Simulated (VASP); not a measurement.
# Ti2Pb3O7 (PbTiO3 (001), PbO faces, 2 units) in VASP: further runs

Ti2Pb3O7 (PbTiO3 (001), PbO faces, 2 units) is run at these levels: PBE; tasks: single point, relaxation of the atoms.

Program: VASP 6.6.1. These are calculated values, not measurements. Logs are shortened: lines on timing, memory, paths and dates and some standing lists are left out, and cuts for length are marked.

## (1) The cell of the first run

The cell holds a slab with vacuum, 12 atoms: a = 3.930 Å, b = 3.930 Å, c = 25.860 Å, α = 90.00°, β = 90.00°, γ = 90.00°.

## (2) Single point, PBE

Contents of INCAR:

```
PREC     = Accurate       # precision mode
ENCUT    = 520            # plane-wave cutoff, eV
EDIFF    = 1E-6           # SCF threshold, eV
ISMEAR   = 0              # smearing method
SIGMA    = 0.01           # smearing width, eV
LREAL    = F              # projectors in reciprocal space
LASPH    = T              # aspherical terms in the spheres
NELM     = 120            # most SCF steps
ALGO     = Normal         # electronic algorithm
ISIF     = 2              # what is computed and relaxed
LWAVE    = F              # write WAVECAR
LCHARG   = T              # write CHGCAR
LDIPOL   = T            
IDIPOL   = 3            
DIPOL    = 0.5 0.5 0.500
GGA      = PE             # functional
LELF     = T              # ELF
LVHAR    = T            
LVACPOTAV= T            
EFIELD   = -0.03        
NBANDS   = 66             # bands
GGA_COMPAT= F            
NELMDL   = -8
```

Contents of KPOINTS:

```
Automatic mesh
0
Gamma
  8 8 1
```

Contents of POSCAR:

```
Ti2Pb3O7
1.0
    3.9300000000      0.0000000000      0.0000000000
    0.0000000000      3.9300000000      0.0000000000
    0.0000000000      0.0000000000     25.8600000000
Pb O Ti
3 7 2
Direct
    0.0000000000      0.0000000000      0.3504821380
    0.0000000000      0.0000000000      0.5000405863
    0.0000000000      0.0000000000      0.6496127838
    0.5000000000      0.5000000000      0.3464254932
    0.0000000000      0.5000000000      0.4205155464
    0.5000000000      0.0000000000      0.4205155464
    0.5000000000      0.5000000000      0.4999716950
    0.0000000000      0.5000000000      0.5794435092
    0.5000000000      0.0000000000      0.5794435092
    0.5000000000      0.5000000000      0.6535414740
    0.5000000000      0.5000000000      0.4192835618
    0.5000000000      0.5000000000      0.5807241565
```

Potentials or basis: VASP PAW PBE potentials, release 64 (Pb_d, O, Ti_sv).

The run is started by

```console
$ cat potpaw_PBE.64/Pb_d/POTCAR potpaw_PBE.64/O/POTCAR potpaw_PBE.64/Ti_sv/POTCAR > POTCAR
$ mpirun -np 1 vasp_std > vasp.out
```

OUTCAR:

```text
PREC = Accurate
   ENCUT = 520
   EDIFF = 1E-6
   ISMEAR = 0
   LREAL = F
   LASPH = T
   NELM = 120
   ISIF = 2
   GGA = PE
   NELMDL = -8

 ion  position               nearest neighbor table
   1  0.000  0.000  0.350-   5 2.67   6 2.67   5 2.67   6 2.67   4 2.78   4 2.78   4 2.78   4 2.78
                            11 3.30  11 3.30  11 3.30  11 3.30   2 3.87
   2  0.000  0.000  0.500-   7 2.78   7 2.78   7 2.78   7 2.78   8 2.84   9 2.84   9 2.84   8 2.84
                             6 2.84   5 2.84   6 2.84   5 2.84  12 3.48  12 3.48  12 3.48  12 3.48
   3  0.000  0.000  0.650-   8 2.67   9 2.67   8 2.67   9 2.67  10 2.78  10 2.78  10 2.78  10 2.78
                            12 3.30  12 3.30  12 3.30  12 3.30   2 3.87
   4  0.500  0.500  0.346-  11 1.88   1 2.78   1 2.78   1 2.78   1 2.78
   5  0.000  0.500  0.421-  11 1.97  11 1.97   1 2.67   1 2.67   2 2.84   2 2.84
   6  0.500  0.000  0.421-  11 1.97  11 1.97   1 2.67   1 2.67   2 2.84   2 2.84
   7  0.500  0.500  0.500-  11 2.09  12 2.09   2 2.78   2 2.78   2 2.78   2 2.78
   8  0.000  0.500  0.579-  12 1.97  12 1.97   3 2.67   3 2.67   2 2.84   2 2.84
   9  0.500  0.000  0.579-  12 1.97  12 1.97   3 2.67   3 2.67   2 2.84   2 2.84
  10  0.500  0.500  0.654-  12 1.88   3 2.78   3 2.78   3 2.78   3 2.78
  11  0.500  0.500  0.419-   4 1.88   5 1.97   6 1.97   6 1.97   5 1.97   7 2.09   1 3.30   1 3.30
                             1 3.30   1 3.30   2 3.48   2 3.48   2 3.48   2 3.48
  12  0.500  0.500  0.581-  10 1.88   9 1.97   8 1.97   9 1.97   8 1.97   7 2.09   3 3.30   3 3.30
                             3 3.30   3 3.30   2 3.48   2 3.48   2 3.48   2 3.48

  LATTYP: Found a simple tetragonal cell.
 ALAT       =     3.9300000000
 C/A-ratio  =     6.5801526718

  Lattice vectors:

 A1 = (   3.9300000000,   0.0000000000,   0.0000000000)
 A2 = (   0.0000000000,   3.9300000000,   0.0000000000)
 A3 = (   0.0000000000,   0.0000000000,  25.8600000000)

Analysis of symmetry for initial positions (statically):
=====================================================================
 Subroutine PRICEL returns:
 Original cell was already a primitive cell.

 Routine SETGRP: Setting up the symmetry group for a
 simple tetragonal supercell.

 Subroutine GETGRP returns: Found  8 space group operations
 (whereof  8 operations were pure point group operations)
 out of a pool of 16 trial point group operations.

The static configuration has the point symmetry C_4v.

Analysis of symmetry for dynamics (positions and initial velocities):
=====================================================================
 An external electric field (EFIELD) may reduce the allowed symmetry operations
 Subroutine PRICEL returns:
 Original cell was already a primitive cell.

 Routine SETGRP: Setting up the symmetry group for a
 simple tetragonal supercell.

 Subroutine GETGRP returns: Found  8 space group operations
 (whereof  8 operations were pure point group operations)
 out of a pool of 16 trial point group operations.

The dynamic configuration has the point symmetry C_4v.

 Subroutine INISYM returns: Found  8 space group operations
 (whereof  8 operations are pure point group operations),
 and found     1 'primitive' translations

----------------------------------------------------------------------------------------

                                     Primitive cell

  volume of cell :     399.4051

  direct lattice vectors                    reciprocal lattice vectors
     3.930000000  0.000000000  0.000000000     0.254452926  0.000000000  0.000000000
     0.000000000  3.930000000  0.000000000     0.000000000  0.254452926  0.000000000
     0.000000000  0.000000000 25.860000000     0.000000000  0.000000000  0.038669760

  length of vectors
     3.930000000  3.930000000 25.860000000     0.254452926  0.254452926  0.038669760

  position of ions in fractional coordinates (direct lattice)
     0.000000000  0.000000000  0.350482138
     0.000000000  0.000000000  0.500040586
     0.000000000  0.000000000  0.649612784
     0.500000000  0.500000000  0.346425493
     0.000000000  0.500000000  0.420515546
     0.500000000  0.000000000  0.420515546
     0.500000000  0.500000000  0.499971695
     0.000000000  0.500000000  0.579443509
     0.500000000  0.000000000  0.579443509
     0.500000000  0.500000000  0.653541474
     0.500000000  0.500000000  0.419283562
     0.500000000  0.500000000  0.580724156
[... 38 lines left out ...]
 ===========================================

 Found     15 irreducible k-points:

 Following reciprocal coordinates:
            Coordinates               Weight
  0.000000  0.000000  0.000000      1.000000
  0.125000  0.000000  0.000000      4.000000
  0.250000  0.000000  0.000000      4.000000
  0.375000  0.000000  0.000000      4.000000
  0.500000  0.000000  0.000000      2.000000
  0.125000  0.125000  0.000000      4.000000
  0.250000  0.125000  0.000000      8.000000
  0.375000  0.125000  0.000000      8.000000
  0.500000  0.125000  0.000000      4.000000
  0.250000  0.250000  0.000000      4.000000
  0.375000  0.250000  0.000000      8.000000
  0.500000  0.250000  0.000000      4.000000
  0.375000  0.375000  0.000000      4.000000
  0.500000  0.375000  0.000000      4.000000
  0.500000  0.500000  0.000000      1.000000
   k-points           NKPTS =     15   k-points in BZ     NKDIM =     15   number of bands    NBANDS=     66
   number of dos      NEDOS =    301   number of ions     NIONS =     12
   total plane-waves  NPLWV = 172800
   dimension x,y,z NGX =    30 NGY =   30 NGZ =  192
   dimension x,y,z NGXF=    60 NGYF=   60 NGZF=  384
   ions per type =               3   7   2
   NGX,Y,Z   is equivalent  to a cutoff of  12.69, 12.69, 12.34 a.u.
   NGXF,Y,Z  is equivalent  to a cutoff of  25.38, 25.38, 24.69 a.u.
 SYSTEM =  unknown system
   PREC   = accura    normal or accurate (medium, high low for compatibility)
   ISTART =      0    job   : 0-new  1-cont  2-samecut
   ICHARG =      2    charge: 1-file 2-atom 10-const
   ISPIN  =      1    spin polarized calculation?
   LNONCOLLINEAR =      F non collinear calculations
   LSORBIT =      F    spin-orbit coupling
   LASPH  =      T    aspherical Exc in radial PAW
   ENCUT  =  520.0 eV  38.22 Ry    6.18 a.u.   7.31  7.31 48.08*2*pi/ulx,y,z
   NELM   =    120;   NELMIN=  2; NELMDL= -8     # of ELM steps
   EDIFF  = 0.1E-05   stopping-criterion for ELM
   LREAL  =      F    real-space projection
   EDIFFG = 0.1E-04   stopping-criterion for IOM
   NSW    =      0    number of steps for IOM
   IBRION =     -1    ionic relax: 0-MD 1-quasi-New 2-CG
   NFREE  =      0    steps in history (QN), initial steepest desc. (CG)
   ISIF   =      2    stress and relaxation
   ISYM   =      2    0-nonsym 1-usesym 2-fastsym
   POTIM  = 0.5000    time-step for ionic-motion
   TEBEG  =    0.0;   TEEND  =   0.0 temperature during run
   PSTRESS=    0.0 pullay stress
   NELECT =     108.0000    total number of electrons
   NUPDOWN=      -1.0000    fix difference up-down
   EMIN   =  10.00;   EMAX   =-10.00  energy-range for DOS
   EFERMI =   0.00;   METHOD = LEGACY
   ISMEAR =     0;   SIGMA  =   0.01  broadening in eV -4-tet -1-fermi 0-gaus
   EFERMI_NEDOS =   21; number of points for ismear=-14 and -15
   IALGO  =     38    algorithm
   IMIX   =      4    mixing-type and parameters
     AMIX     =   0.40;   BMIX     =  1.00
     AMIX_MAG =   1.60;   BMIX_MAG =  1.00
  volume/ion in A,a.u.               =      33.28       224.61
  Fermi-wavevector in a.u.,A,eV,Ry     =   1.058632  2.000524 15.248063  1.120701
  Thomas-Fermi vector in A             =   2.193948
   LORBIT       =      0    0 simple, 1 ext, 2 COOP (PROOUT), +10 PAW based schemes
   GGA     = PE    functional components
   LHFCALC =     F    Hartree Fock is set to
   AEXX    =    0.0000 exact exchange contribution
   IVDW    =     0    specifies the selected vdW correction
   LEPSILON=     F    determine dielectric tensor
   LRPA    =     F    only Hartree local field effects (RPA)
 non-spin polarized calculation
 Gauss-broadening in eV      SIGMA  =   0.01
  energy-cutoff  :      520.00
  volume of cell :      399.41
 maximum number of plane-waves:     10857
 NGX is ok and might be reduce to    30
   NGX = 15   NGY = 15   NGZ = 97

 number of electron     107.9999990 magnetization

 dipolmoment           0.000000      0.000000     -0.026950 electrons x Angstroem

 Free energy of the ion-electron system (eV)
  ---------------------------------------------------
  ext. energy  EPLUGINS =         0.00000000
  ---------------------------------------------------
  free energy    TOTEN  =       -85.32408109 eV

  energy without entropy =      -85.32408109  energy(sigma->0) =      -85.32408109

 E-fermi :  -0.0942     XC(G=0):  -5.0083

 val. band max:       -0.2541000564   @ k =   0.5000   0.0000   0.0000
 cond. band min:       1.3608120450   @ k =   0.0000   0.0000   0.0000
 fundamental gap:      1.6149121014
 Fermi energy:        -0.0942386972

 k-point     1 :       0.0000    0.0000    0.0000
  band No.  band energies     occupation
      1     -57.0119      2.00000
      2     -57.0114      2.00000
      3     -33.3024      2.00000
      4     -33.3024      2.00000
      5     -33.3016      2.00000
      6     -33.3016      2.00000
[... 1024 lines left out ...]
     65       5.0192      0.00000
     66       5.0192      0.00000

------------------------ aborting loop because EDIFF is reached ----------------------------------------

  FORCE on cell =-STRESS in cart. coord.  units (eV):
  Direction    XX          YY          ZZ          XY          YZ          ZX
  --------------------------------------------------------------------------------------
  -------------------------------------------------------------------------------------
  Total        0.1813831      0.1813831      0.2815191      0.0000000      0.0000000      0.0000000
  in kB        0.7276018      0.7276018      1.1292883      0.0000000      0.0000000      0.0000000
  external PRESSURE =       0.8614973 kB  Pullay stress =       0.0000000 kB

 VOLUME and BASIS-vectors are now :
 -----------------------------------------------------------------------------
  energy-cutoff  :      520.00
  volume of cell :      399.41
      direct lattice vectors                 reciprocal lattice vectors
     3.930000000  0.000000000  0.000000000     0.254452926  0.000000000  0.000000000
     0.000000000  3.930000000  0.000000000     0.000000000  0.254452926  0.000000000
     0.000000000  0.000000000 25.860000000     0.000000000  0.000000000  0.038669760

 POSITION                                       TOTAL-FORCE (eV/Angst)
 -----------------------------------------------------------------------------------
      0.00000      0.00000      9.06347         0.000000      0.000000     -0.013842
      0.00000      0.00000     12.93105         0.000000      0.000000     -0.000565
      0.00000      0.00000     16.79899         0.000000      0.000000      0.014139
      1.96500      1.96500      8.95856         0.000000      0.000000     -0.080228
      0.00000      1.96500     10.87453         0.000000     -0.000000      0.000974
      1.96500      0.00000     10.87453         0.000000      0.000000      0.000974
      1.96500      1.96500     12.92927         0.000000     -0.000000      0.000322
      0.00000      1.96500     14.98441         0.000000     -0.000000     -0.000542
      1.96500      0.00000     14.98441         0.000000      0.000000     -0.000542
      1.96500      1.96500     16.90058         0.000000      0.000000      0.080005
      1.96500      1.96500     10.84267         0.000000      0.000000      0.061253
      1.96500      1.96500     15.01753        -0.000000      0.000000     -0.061948
 -----------------------------------------------------------------------------------
    total drift:                                0.000000      0.000000      0.000044

  FREE ENERGIE OF THE ION-ELECTRON SYSTEM (eV)
  ---------------------------------------------------
  free  energy   TOTEN  =       -85.3240810909 eV

  energy  without entropy=      -85.3240810909  energy(sigma->0) =      -85.32408109

 vacuum level on the upper side and lower side of the slab         4.466         4.178
```

Run time: 21 min. Hardware: 1 thread of AMD EPYC 7R13 (Zen 3), shared host; peak memory 0.6 GiB.

What came out:

| Item | Value |
| --- | --- |
| Free energy | -85.3241 eV |
| Largest force | 0.080 eV/Å |
| Band gap on the k mesh | 1.61 eV, indirect (least direct gap 2.09 eV) |

Forces on the atoms (eV/Å):
```
Pb   0.000  0.000 -0.014
Pb   0.000  0.000 -0.001
Pb   0.000  0.000  0.014
O    0.000  0.000 -0.080
O    0.000  0.000  0.001
O    0.000  0.000  0.001
O    0.000  0.000  0.000
O    0.000  0.000 -0.001
O    0.000  0.000 -0.001
O    0.000  0.000  0.080
Ti   0.000  0.000  0.061
Ti   0.000  0.000 -0.062
```

Caveat: spin-orbit coupling is left out, which moves the levels of the heavy elements.

(Continued in part 2 of 2.)
